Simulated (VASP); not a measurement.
The run uses PBE GGA, VASP's PBE PAW potentials (set 64) (plane waves; VASP).

VASP input:

### POSCAR
```
C31Si32
1
    8.7583314357     0.0000000000     0.0000000000
    0.0000000000     8.7583314357    -0.0000000000
   -0.0000000000    -0.0000000000     8.7583314357
Si C
32 31
Direct
  0.5000000000   0.0000000000   0.0000000000
  0.7500000000   0.2500000000   0.0000000000
  0.7500000000   0.0000000000   0.2500000000
  0.0000000000   0.0000000000   0.0000000000
  0.2500000000   0.2500000000   0.0000000000
  0.5000000000   0.5000000000   0.0000000000
  0.7500000000   0.7500000000   0.0000000000
  0.2500000000   0.0000000000   0.2500000000
  0.5023210000   0.2556390000   0.2515680000
  0.7444760000   0.4958670000   0.2516670000
  0.5000000000   0.0000000000   0.5000000000
  0.7556730000   0.2454140000   0.5034030000
  0.7500000000   0.0000000000   0.7500000000
  0.0000000000   0.5000000000   0.0000000000
  0.2500000000   0.7500000000   0.0000000000
  0.0000000000   0.2500000000   0.2500000000
  0.2500000000   0.5000000000   0.2500000000
  0.5000000000   0.7500000000   0.2500000000
  0.0000000000   0.0000000000   0.5000000000
  0.2500000000   0.2500000000   0.5000000000
  0.5040660000   0.4943880000   0.4956950000
  0.7500000000   0.7500000000   0.5000000000
  0.2500000000   0.0000000000   0.7500000000
  0.5000000000   0.2500000000   0.7500000000
  0.7500000000   0.5000000000   0.7500000000
  0.0000000000   0.7500000000   0.2500000000
  0.0000000000   0.5000000000   0.5000000000
  0.2500000000   0.7500000000   0.5000000000
  0.0000000000   0.2500000000   0.7500000000
  0.2500000000   0.5000000000   0.7500000000
  0.5000000000   0.7500000000   0.7500000000
  0.0000000000   0.7500000000   0.7500000000
  0.6205560000   0.1262700000   0.1226650000
  0.8799640000   0.3789240000   0.1284400000
  0.8802160000   0.1281620000   0.3760380000
  0.1250000000   0.1250000000   0.1250000000
  0.3781330000   0.3755590000   0.1210810000
  0.6274840000   0.6194480000   0.1251510000
  0.8750000000   0.8750000000   0.1250000000
  0.3789040000   0.1262100000   0.3744880000
  0.8693200000   0.6200950000   0.3757830000
  0.6277110000   0.1307020000   0.6195450000
  0.8701240000   0.3725020000   0.6202490000
  0.8750000000   0.1250000000   0.8750000000
  0.1250000000   0.6250000000   0.1250000000
  0.3750000000   0.8750000000   0.1250000000
  0.1250000000   0.3750000000   0.3750000000
  0.3745340000   0.6255020000   0.3758780000
  0.6250000000   0.8750000000   0.3750000000
  0.1250000000   0.1250000000   0.6250000000
  0.3695250000   0.3705440000   0.6220800000
  0.6226020000   0.6254570000   0.6205750000
  0.8750000000   0.8750000000   0.6250000000
  0.3750000000   0.1250000000   0.8750000000
  0.6250000000   0.3750000000   0.8750000000
  0.8750000000   0.6250000000   0.8750000000
  0.1250000000   0.8750000000   0.3750000000
  0.1250000000   0.6250000000   0.6250000000
  0.3750000000   0.8750000000   0.6250000000
  0.1250000000   0.3750000000   0.8750000000
  0.3750000000   0.6250000000   0.8750000000
  0.6250000000   0.8750000000   0.8750000000
  0.1250000000   0.8750000000   0.8750000000
```

**INCAR**
```
SYSTEM = C31Si32
PREC = Normal
ENCUT = 400
EDIFF = 1E-5
NELM = 100
ALGO = Fast
LREAL = Auto
LASPH = .TRUE.
ISMEAR = 0
SIGMA = 0.05
GGA = PE
LWAVE = .TRUE.
LCHARG = .FALSE.
NELMIN = 4
ISYM = 0
NELECT = 250.0
IBRION = 2
ISIF = 2
NSW = 60
EDIFFG = -0.03
```

**KPOINTS**
```
Automatic mesh
0
Gamma
1 1 1
0 0 0
```

POTCAR, in this order: Si C (PBE.64 set). Program: vasp_gam.

Task: What will the output report for the largest plane-wave count and the FFT grid (NGX, NGY, NGZ)?

Result: 
```
Item                                          Result
--------------------------------------  ------------
largest plane-wave count                        6075
FFT grid (NGX, NGY, NGZ)                48 × 48 × 48
```

The cell is a supercell with a defect, built from SiC (zinc blende): vac_C, charge +2. The run is not spin-polarised, so no state with unpaired spins was tried.
